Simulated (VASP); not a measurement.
Calculation: r2SCAN meta-GGA, VASP's PBE PAW potentials (set 64) (plane waves; VASP).

Gaps are without spin-orbit coupling. NiO was run ferromagnetic, not in its antiferromagnetic ground state, which has a wider gap.

Q: Order these relaxed crystals by band gap, smallest first: SiS2, I-42d (122); Na2Te, Fm-3m (225); NaLiZnS2, P3m1 (156); ferromagnetic NiO, Fm-3m (225).

A: ferromagnetic NiO, Fm-3m (225) (0.74 eV), NaLiZnS2, P3m1 (156) (2.50 eV), Na2Te, Fm-3m (225) (2.71 eV), SiS2, I-42d (122) (3.55 eV)
